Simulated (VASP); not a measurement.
Method: PBEsol GGA, VASP's PBE PAW potentials (set 64) (plane waves; VASP).

VASP input:

**KPOINTS**
```
Automatic mesh
0
Gamma
11 11 6
0 0 0
```

**INCAR**
```
# general
SYSTEM  =BN
PREC    =Accurate
ENCUT   =520
LREAL   =.FALSE.
LASPH   =.TRUE.

# electronic loop
EDIFF   =1E-7
NELM    =100
ALGO    =Normal

# smearing
ISMEAR  =0
SIGMA   =0.01

# functional
GGA     =PS

# ions
ISIF    =2

# output
LWAVE   =.FALSE.
LCHARG  =.FALSE.

# other
LCALCPOL=.TRUE.
DIPOL   =0.123 0.137 0.151
```

File POSCAR:
```
BN
1
    1.2712230378    -2.2018231076     0.0000000000
    1.2712230378     2.2018231076     0.0000000000
    0.0000000000     0.0000000000     4.2050197319
B N
2 2
Direct
  0.6666670000   0.3333330000   0.4563245828
  0.3333330000   0.6666670000  -0.0436754172
  0.6666670000   0.3333330000   0.9186754172
  0.3333330000   0.6666670000   0.4186754172
```

POTCAR, in this order: B N (PBE.64 set). Program: vasp_std.

Output of the run:

OSZICAR:
```
       N       E                     dE             d eps       ncg     rms          rms(c)
DAV:   1     0.504340904714E+02    0.50434E+02   -0.88157E+03  1536   0.130E+03
DAV:   2    -0.348524209129E+02   -0.85287E+02   -0.79152E+02  2196   0.275E+02
DAV:   3    -0.375471102383E+02   -0.26947E+01   -0.26810E+01  2012   0.490E+01
DAV:   4    -0.375630795679E+02   -0.15969E-01   -0.15963E-01  1816   0.394E+00
DAV:   5    -0.375632554247E+02   -0.17586E-03   -0.17583E-03  1940   0.368E-01    0.104E+01
DAV:   6    -0.353398293641E+02    0.22234E+01   -0.56722E+00  1852   0.199E+01    0.486E+00
DAV:   7    -0.351578975180E+02    0.18193E+00   -0.31323E-01  1820   0.528E+00    0.288E+00
DAV:   8    -0.351134074359E+02    0.44490E-01   -0.79118E-02  1744   0.257E+00    0.249E-01
DAV:   9    -0.351122688011E+02    0.11386E-02   -0.33763E-03  1796   0.593E-01    0.122E-01
DAV:  10    -0.351123399529E+02   -0.71152E-04   -0.24591E-04  1832   0.159E-01    0.218E-02
DAV:  11    -0.351123407430E+02   -0.79006E-06   -0.29828E-05  1856   0.500E-02    0.111E-02
DAV:  12    -0.351123418327E+02   -0.10897E-05   -0.32390E-06  1812   0.182E-02    0.165E-03
DAV:  13    -0.351123418866E+02   -0.53874E-07   -0.11092E-07  1224   0.363E-03
   1 F= -.35112342E+02 E0= -.35112342E+02  d E =-.596306E-54
```

### OUTCAR
```
------------------------ aborting loop because EDIFF is reached ----------------------------------------
  FORCE on cell =-STRESS in cart. coord.  units (eV):
  Direction    XX          YY          ZZ          XY          YZ          ZX
  --------------------------------------------------------------------------------------
  Total        1.0567833      1.0567836      7.7246484      0.0000000      0.0000000      0.0000000
  in kB       71.9273948     71.9274090    525.7594508      0.0000000      0.0000000      0.0000000
  external PRESSURE =     223.2047515 kB  Pullay stress =       0.0000000 kB
  volume of cell :       23.54
      direct lattice vectors                 reciprocal lattice vectors
     1.271223038 -2.201823108  0.000000000     0.393322010 -0.227084546  0.000000000
     1.271223038  2.201823108  0.000000000     0.393322010  0.227084546  0.000000000
     0.000000000  0.000000000  4.205019732     0.000000000  0.000000000  0.237811012
 POSITION                                       TOTAL-FORCE (eV/Angst)
 -----------------------------------------------------------------------------------
      1.27122     -0.73394      1.91885        -0.000000     -0.000000      2.035873
      1.27122      0.73394      4.02136        -0.000000     -0.000000      2.035873
      1.27122     -0.73394      3.86305         0.000000      0.000000     -2.035873
      1.27122      0.73394      1.76054         0.000000     -0.000000     -2.035873
 -----------------------------------------------------------------------------------
    total drift:                               -0.000000      0.000825     -0.000527
  FREE ENERGIE OF THE ION-ELECTRON SYSTEM (eV)
  ---------------------------------------------------
  free  energy   TOTEN  =       -35.1123418866 eV

  energy  without entropy=      -35.1123418866  energy(sigma->0) =      -35.11234189

            Ionic dipole moment: p[ion]=(    -5.28829    -0.49321     2.13910 ) |e| Angst

 Total electronic dipole moment: p[elc]=(    -0.00000     0.00000    -2.64367 ) |e| Angst
```
(Selected blocks of OUTCAR.)

### OUTCAR
```
 val. band max:        8.8450179527   @ k =   0.0909   0.0000   0.0000

 cond. band min:      12.3003978458   @ k =   0.4545   0.0000   0.3333


 Fermi energy:         8.9522015662

 k-point     1 :       0.0000    0.0000    0.0000
  band No.  band energies     occupation
      1     -12.9705      2.00000
      2      -8.7102      2.00000
      3      -2.8956      2.00000
      4       4.5951      2.00000
      5       4.5952      2.00000
      6       6.1009      2.00000
      7       6.1010      2.00000
      8       8.8320      2.00000
      9      16.4362      0.00000
     10      16.4363      0.00000
     11      16.4951      0.00000
     12      17.1618      0.00000

 k-point     2 :       0.0909    0.0000    0.0000
  band No.  band energies     occupation
      1     -12.7949      2.00000
      2      -8.5871      2.00000
      3      -2.6863      2.00000
      4       3.8518      2.00000
      5       4.2536      2.00000
      6       5.5101      2.00000
      7       5.8545      2.00000
      8       8.8450      2.00000
      9      16.0246      0.00000
     10      16.2993      0.00000
     11      17.1141      0.00000
     12      17.6234      0.00000

 k-point     3 :       0.1818    0.0000    0.0000
  band No.  band energies     occupation
      1     -12.2746      2.00000
      2      -8.2385      2.00000
      3      -2.0665      2.00000
      4       2.0880      2.00000
      5       3.4767      2.00000
      6       4.0459      2.00000
      7       5.2463      2.00000
      8       8.7435      2.00000
      9      15.2011      0.00000
     10      15.6427      0.00000
     11      18.1538      0.00000
     12      18.8987      0.00000

 k-point     4 :       0.2727    0.0000    0.0000
  band No.  band energies     occupation
      1     -11.4339      2.00000
      2      -7.7541      2.00000
      3      -1.0712      2.00000
      4       0.0660      2.00000
      5       2.2315      2.00000
      6       2.6517      2.00000
...
```

The compound is BN in the wurtzite structure, a metastable high-pressure form. It was relaxed first.
